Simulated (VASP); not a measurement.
Calculation: vdW-DF-cx, VASP's PBE PAW potentials (set 64) (plane waves; VASP).

VASP input:

### POSCAR
```
Ni3Al
3.5290780
  1.0000000272   0.0000000000   0.0000000000
  0.0000000000   1.0000000272   0.0000000000
  0.0000000000   0.0000000000   1.0000000272
Al Ni
1 3
Direct
  0.0000000000   0.0000000000   0.0000000000
  0.0000000000   0.5000000000   0.5000000000
  0.5000000000   0.0000000000   0.5000000000
  0.5000000000   0.5000000000   0.0000000000
```

File KPOINTS:
```
k-points along high-symmetry lines
15
Line-mode
Reciprocal
  0.000000   0.000000   0.000000 ! GAMMA
  0.000000   0.500000   0.000000 ! X

  0.000000   0.500000   0.000000 ! X
  0.500000   0.500000   0.000000 ! M

  0.500000   0.500000   0.000000 ! M
  0.000000   0.000000   0.000000 ! GAMMA

  0.000000   0.000000   0.000000 ! GAMMA
  0.500000   0.500000   0.500000 ! R

  0.500000   0.500000   0.500000 ! R
  0.000000   0.500000   0.000000 ! X

  0.500000   0.500000   0.500000 ! R
  0.500000   0.500000   0.000000 ! M
```

**INCAR**
```
SYSTEM = Ni3Al
PREC = Accurate
ENCUT = 520
EDIFF = 1E-7
NELM = 100
ALGO = Normal
LREAL = .FALSE.
LASPH = .TRUE.
ISMEAR = 0
SIGMA = 0.05
GGA = CX
LUSE_VDW = .TRUE.
AGGAC = 0.0
LMAXMIX = 4
ISPIN = 2
MAGMOM = -0.0 0.2 0.2 0.2
LORBIT = 11
LWAVE = .FALSE.
LCHARG = .FALSE.
ICHARG = 11
```

POTCAR, in this order: Al Ni (PBE.64 set). Program: vasp_std. Read from the step before: CHGCAR.

The run wrote:

### OSZICAR
```
       N       E                     dE             d eps       ncg     rms          rms(c)
DAV:   1     0.194444596898E+03    0.19444E+03   -0.15159E+04  7232   0.215E+03
DAV:   2    -0.316746412767E+01   -0.19761E+03   -0.19135E+03  7208   0.366E+02
DAV:   3    -0.120106147441E+02   -0.88432E+01   -0.83498E+01  7768   0.104E+02
DAV:   4    -0.121984719186E+02   -0.18786E+00   -0.18169E+00  8584   0.131E+01
DAV:   5    -0.122041470109E+02   -0.56751E-02   -0.56732E-02  9096   0.212E+00
DAV:   6    -0.122044287844E+02   -0.28177E-03   -0.28177E-03 10284   0.411E-01
DAV:   7    -0.122044328184E+02   -0.40340E-05   -0.40339E-05  9264   0.412E-02
DAV:   8    -0.122044328757E+02   -0.57308E-07   -0.57412E-07  6064   0.417E-03
   1 F= -.12204433E+02 E0= -.12201441E+02  d E =-.598467E-02  mag=    -0.0000
```

File OUTCAR:
```



 magnetization (x)

# of ion       s       p       d       tot
------------------------------------------
    1        0.000   0.000   0.000   0.000
    2        0.000   0.000  -0.000  -0.000
    3        0.000   0.000  -0.000  -0.000
    4        0.000   0.000  -0.000  -0.000
--------------------------------------------------
tot          0.000   0.000  -0.000  -0.000
```
(Selected blocks of OUTCAR.)

### OUTCAR
```
 val. band max:        9.7842653843   @ k =   0.0714   0.5000   0.0714

 cond. band min:       9.7900555712   @ k =   0.2500   0.2500   0.0000



 spin component 1

 k-point     1 :       0.0000    0.0000    0.0000
  band No.  band energies     occupation
      1      -0.3926      1.00000
      2       5.3345      1.00000
      3       6.0483      1.00000
      4       6.0483      1.00000
      5       6.4682      1.00000
      6       6.4682      1.00000
      7       6.4682      1.00000
      8       8.4240      1.00000
      9       8.4240      1.00000
     10       8.4240      1.00000
     11       9.2476      1.00000
     12       9.2476      1.00000
     13       9.6202      1.00000
     14       9.8748      0.00646
     15       9.8748      0.00646
     16       9.8748      0.00646
     17      10.6058      0.00000
     18      10.6058      0.00000
     19      10.6058      0.00000
     20      16.4786      0.00000

 k-point     2 :       0.0000    0.0357    0.0000
  band No.  band energies     occupation
      1      -0.3767      1.00000
      2       5.3400      1.00000
      3       6.0385      1.00000
      4       6.0586      1.00000
      5       6.4706      1.00000
      6       6.4706      1.00000
      7       6.4721      1.00000
      8       8.4147      1.00000
      9       8.4147      1.00000
     10       8.4196      1.00000
     11       9.2384      1.00000
     12       9.2478      1.00000
     13       9.6142      1.00000
     14       9.8145      0.21772
     15       9.8145      0.21771
     16       9.8748      0.00645
     17      10.5360      0.00000
     18      10.6869      0.00000
     19      10.6869      0.00000
     20      16.4832      0.00000

 k-point     3 :       0.0000    0.0714    0.0000
  band No.  band energies     occupation
      1      -0.3290      1.00000
      2       5.3555      1.00000
      3       6.0088      1.00000
      4       6.0894      1.00000
...
```

The density is held fixed in this step, so its total energy and stress have no physical meaning.

The compound is Ni3Al in the L1_2 structure. It was relaxed first. It is a metal: the "val. band max" and "cond. band min" in OUTCAR are only the sampled levels just below and above the Fermi level, and their difference is no band gap. The bands are those of a non-magnetic state, as the moments are zero on all sites, whereas real Ni3Al is a weak ferromagnet at low temperature. No other starting moments were compared here.
